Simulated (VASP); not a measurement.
VASP runs on CuInS2 (space group I-42d) share one base input (PBE GGA, plane waves, VASP's PBE PAW potentials (set 64)) and change the settings named in each case.

**KPOINTS**
```
Automatic mesh
0
Gamma
6 6 6
0 0 0
```

### POSCAR
```
CuInS2
1
   -2.7740760000     2.7740760000     5.5933820000
    2.7740760000    -2.7740760000     5.5933820000
    2.7740760000     2.7740760000    -5.5933820000
In Cu S
2 2 4
Direct
  0.5000000000   0.5000000000   0.0000000000
  0.2500000000   0.7500000000   0.5000000000
  0.0000000000   0.0000000000   0.0000000000
  0.7500000000   0.2500000000   0.5000000000
  0.8750000000   0.8950000000   0.5200000000
  0.1050000000   0.6250000000   0.9800000000
  0.3750000000   0.3550000000   0.4800000000
  0.6450000000   0.1250000000   0.0200000000
```

### INCAR
```
# general
SYSTEM   =  CuInS2
PREC     =  Accurate
ENCUT    =  300
LREAL    =  .FALSE.
LASPH    =  .TRUE.

# electronic loop
EDIFF    =  1E-6
NELM     =  100
ALGO     =  Normal
LMAXMIX  =  4

# smearing
ISMEAR   =  0
SIGMA    =  0.02

# functional
GGA      =  PE

# ions
ISIF     =  2

# output
LWAVE    =  .FALSE.
LCHARG   =  .FALSE.
```

POTCAR, in this order: In_d Cu S (PBE.64 set). Program: vasp_std.

| change | E(σ→0) (eV/atom) | pressure (GPa) | largest force (eV/Å) | gap on the mesh (eV) |
|---|---|---|---|---|
| base run | -4.1146 | 0.97 | 0.495 | 0.12 |
| ISPIN = 2, MAGMOM = 0.0 0.0 0.05 0.05 0.0 0.0 0.0 0.0 | -4.1146 | 0.99 | 0.495 | 0.12 |
| ISPIN = 2, MAGMOM = 0.0 0.0 0.25 0.25 0.0 0.0 0.0 0.0 | -4.1146 | 0.92 | 0.496 | 0.12 |
| ISPIN = 2, MAGMOM = 0.0 0.0 1.0 1.0 0.0 0.0 0.0 0.0 | -4.1146 | 1.00 | 0.496 | 0.12 |
| ISPIN = 2, MAGMOM = 0.0 0.0 1.5 1.5 0.0 0.0 0.0 0.0 | -4.1146 | 0.94 | 0.496 | 0.12 |
| ISPIN = 2, MAGMOM = 0.0 0.0 1.0 -1.0 0.0 0.0 0.0 0.0 | -4.1146 | 0.94 | 0.496 | 0.12 |
| IVDW = 10 | -4.3999 | -2.92 | 0.522 | 0.12 |
| IVDW = 11 | -4.3956 | -1.34 | 0.483 | 0.12 |
| IVDW = 12 | -4.4359 | -1.64 | 0.498 | 0.12 |
| GGA = RE, IVDW = 12 | -4.4171 | [?] | 0.483 | [?] |
| IVDW = 13 | -4.4591 | -1.71 | 0.495 | 0.12 |
| GGA = PS, IVDW = 13 | -4.7038 | [?] | [?] | [?] |

What belongs in the gaps?

- GGA = RE, IVDW = 12, pressure (GPa): -2.52
- GGA = RE, IVDW = 12, gap on the mesh (eV): 0.19
- GGA = PS, IVDW = 13, pressure (GPa): -3.94
- GGA = PS, IVDW = 13, largest force (eV/Å): 0.526
- GGA = PS, IVDW = 13, gap on the mesh (eV): 0.05

Energies of different potentials or functionals have different zeros.  Unless said otherwise, spin-orbit coupling is left out, though it shifts the bands of the heavy elements here. At 300 eV the pressure can carry a Pulay error.

Left out are runs that ran out of time, are held back, or changed the cell or the kind of run, fixed moments of cells without a moment, rows past the twelfth, gaps on odd meshes, pressures of charged cells and columns that move by less than the noise.

The structure is a typed CuInS2 crystal. The cell was not relaxed at this level, forces remain on its atoms, its lattice was scaled by up to 2.5 %.
